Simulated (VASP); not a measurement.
Here is the system:

```yaml
crystal:
  lattice:
    - [0.00000, 1.78834, 1.78834]
    - [1.78834, 0.00000, 1.78834]
    - [1.78834, 1.78834, 0.00000]
  atoms:
    - { symbol: Cu, position: [0.00000, 0.00000, 0.00000] }
```

Computed with r2SCAN meta-GGA, VASP's PBE PAW potentials (set 64) (plane waves; VASP 6.6.1). Run with 480 eV cut-off, 22×22×22 Γ-centred mesh, first-order Methfessel-Paxton smearing of 0.10 eV, potentials Cu.

Stress in GPa, positive for a compressed cell; the cube axes lie along x, y and z, and the ions stay on their sites.

```json
[
 {"strain": "none", "σxx": "0.37", "σyy": "0.37", "σzz": "0.37"},
 {"strain": "εzz = +0.5 %", "σxx": "-0.38", "σyy": "-0.38", "σzz": "-0.60"},
 {"strain": "εzz = -0.5 %", "σxx": "1.15", "σyy": "1.15", "σzz": "1.34"},
 {"strain": "εzz = +1.0 %", "σxx": "-1.08", "σyy": "-1.08", "σzz": "-1.58"},
 {"strain": "εzz = -1.0 %", "σxx": "1.93", "σyy": "1.93", "σzz": "2.38"},
 {"strain": "εzz = +1.5 %", "σxx": "-1.74", "σyy": "-1.74", "σzz": "-2.57"},
 {"strain": "εzz = -1.5 %", "σxx": "2.71", "σyy": "2.71", "σzz": "3.51"},
 {"strain": "εzz = +2.0 %", "σxx": "-2.38", "σyy": "-2.38", "σzz": "-3.55"},
 {"strain": "εzz = -2.0 %", "σxx": "3.50", "σyy": "3.50", "σzz": "4.72"}
]
```

Q: Fit C11 and C12 to these rows, and predict the stress for εzz = -3.0 %.

A: Least squares on Δσ_i = −C11 ε_i − C12 (ε_j + ε_k) over all components shown gives C11 = 204 GPa and C12 = 148 GPa, and so σxx, σyy, σzz = 4.81, 4.81, 6.49 GPa. The run gave 5.22, 5.22, 7.12 GPa; the difference holds the non-linear terms and numerical noise.

Left out are shears, moved atoms, failed runs and, from the fit, strains over 2.5 %.

The compound is Cu in the fcc structure.
